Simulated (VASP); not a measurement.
Here is a VASP 6.6.1 calculation.

INCAR

```
SYSTEM = Ag4W3C4
PREC = Accurate
ENCUT = 520
EDIFF = 1E-6
ISMEAR = 1
SIGMA = 0.1
LREAL = .False.
LASPH = .True.
NELM = 120
ALGO = Normal
ISIF = 2
LWAVE = .False.
LCHARG = .False.
LDIPOL = .True.
IDIPOL = 3
DIPOL = 0.5 0.5 0.469
GGA = PE
IBRION = 2
NSW = 90
EDIFFG = -0.02
KPAR = 4
```

KPOINTS

```
regular mesh
0
Gamma
  13 13 1
  0 0 0
```

Contents of POSCAR:

```
Ag4W3C4
1.0
    1.4613884900      2.5311991400      0.0000000000
   -2.9227769700      0.0000000000      0.0000000000
    0.0000000000      0.0000000000     29.2490871400
C W Ag
4 3 4
Selective dynamics
Direct
    0.6666670000      0.3333330000      0.2051346100  F F F
    0.6666670000      0.3333330000      0.3026496900  T T T
    0.6666670000      0.3333330000      0.4001647700  T T T
    0.6666670000      0.3333330000      0.4976798600  T T T
    0.0000000000      0.0000000000      0.2538921500  T T T
    0.0000000000      0.0000000000      0.3514072300  T T T
    0.0000000000      0.0000000000      0.4489223200  T T T
    0.0000000000      1.0000000000      0.5523824200  T T T
    0.6666670000      0.3333330000      0.6332100800  T T T
    0.3333340000      0.6666660000      0.7140377400  T T T
    0.0000000000      1.0000000000      0.7948653900  T T T
```

Potentials or basis: VASP PAW PBE potentials, release 64 (C, W_sv, Ag).

Run with:

```console
$ cat potpaw_PBE.64/C/POTCAR potpaw_PBE.64/W_sv/POTCAR potpaw_PBE.64/Ag/POTCAR > POTCAR
$ mpirun -np 4 vasp_std > vasp.out
```

Task: Estimate the energy gained by relaxing.

Result: 114.7 meV/atom.

Task: Predict the band gap on the k mesh.

Result: None (metal or under the smearing width).

Final structure:
```cif
data_structure
_symmetry_space_group_name_H-M 'P 1'
_symmetry_Int_Tables_number 1
_cell_length_a 2.9228
_cell_length_b 2.9228
_cell_length_c 29.2491
_cell_angle_alpha 90.000
_cell_angle_beta 90.000
_cell_angle_gamma 120.000
_cell_volume 216.39
loop_
_atom_site_label
_atom_site_type_symbol
_atom_site_fract_x
_atom_site_fract_y
_atom_site_fract_z
_atom_site_occupancy
C1 C 0.66667 0.33333 0.20513 1
C2 C 0.66667 0.33333 0.29468 1
C3 C 0.66667 0.33333 0.39008 1
C4 C 0.66667 0.33333 0.48205 1
W1 W 0.00000 0.00000 0.24269 1
W2 W 0.00000 0.00000 0.34231 1
W3 W 0.00000 0.00000 0.44099 1
Ag1 Ag 0.00000 0.00000 0.54106 1
Ag2 Ag 0.66667 0.33333 0.62182 1
Ag3 Ag 0.33333 0.66667 0.70411 1
Ag4 Ag 0.00000 0.00000 0.78574 1
```

Spin-orbit coupling is left out, which matters for the levels of W.

Time and hardware: the PBE relaxation behind this (11 atoms in its input) took 50 min (wall time) on 4 MPI ranks of AMD EPYC 9R45 (Zen 5). The host was shared with other jobs, which can slow a run.
